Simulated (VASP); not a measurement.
```yaml
crystal:
  lattice:
    - [0.00000, 3.06297, 3.06297]
    - [3.06297, 0.00000, 3.06297]
    - [3.06297, 3.06297, 0.00000]
  atoms:
    - { symbol: Cd, position: [0.00000, 0.00000, 0.00000] }
    - { symbol: Se, position: [0.25000, 0.25000, 0.25000] }
```

Level of theory: r2SCAN meta-GGA, VASP's PBE PAW potentials (set 64) (plane waves; VASP). Settings: 480 eV cut-off, 10×10×10 Γ-centred mesh, Gaussian smearing of 0.050 eV, potentials Cd Se.

Each row applies one change to this cell, which was relaxed at other settings and keeps the small stress of the first row; at a fixed cut-off the stress holds a Pulay part, so it need not integrate to ΔE exactly. Stress is in GPa, positive when the cell is compressed; gaps are those on the k-mesh, and 0.00 means metallic.

```
change                                            ΔE (meV/atom)   σxx   σyy   σzz  largest shear component, with its sign (GPa)  gap (eV)
------------------------------------------------  -------------  ----  ----  ----  --------------------------------------------  --------
none                                                        0.0  0.41  0.41  0.41                                          0.00      1.04
shear strain γ_xy = +0.5 % with the ions relaxed            0.0  0.41  0.41  0.41                                         -0.12      1.03
shear strain γ_xy = -0.5 % with the ions relaxed            0.0  0.41  0.41  0.41                                          0.12      1.03
shear strain γ_xy = +1.0 % with the ions relaxed            0.2  0.41  0.41  0.41                                         -0.23      1.01
shear strain γ_xy = -1.0 % with the ions relaxed            0.2  0.41  0.41  0.41                                          0.23      1.01
shear strain γ_xy = +1.5 % with the ions relaxed            0.5  0.41  0.41  0.41                                         -0.34      1.00
shear strain γ_xy = -1.5 % with the ions relaxed            0.5  0.41  0.41  0.41                                          0.34      1.00
shear strain γ_xy = +2.0 % with the ions relaxed            0.8  0.41  0.41  0.41                                         -0.45      0.99
shear strain γ_xy = -2.0 % with the ions relaxed            0.8  0.41  0.41  0.41                                          0.45      0.99
shear strain γ_xy = +2.5 % with the ions relaxed            1.3  0.41  0.41  0.40                                         -0.56      0.98
shear strain γ_xy = -2.5 % with the ions relaxed            1.3  0.41  0.41  0.40                                          0.56      0.98
shear strain γ_xy = +3.0 % with the ions relaxed            1.8  0.41  0.41  0.40                                         -0.68      0.96
shear strain γ_xy = -3.0 % with the ions relaxed            1.8  0.41  0.41  0.40                                          0.68      0.96
```

Failed runs are left out, and for metals the shear rows, which the mesh's noise covers.

The compound is CdSe in the zinc blende structure, whereas wurtzite is the usual form.
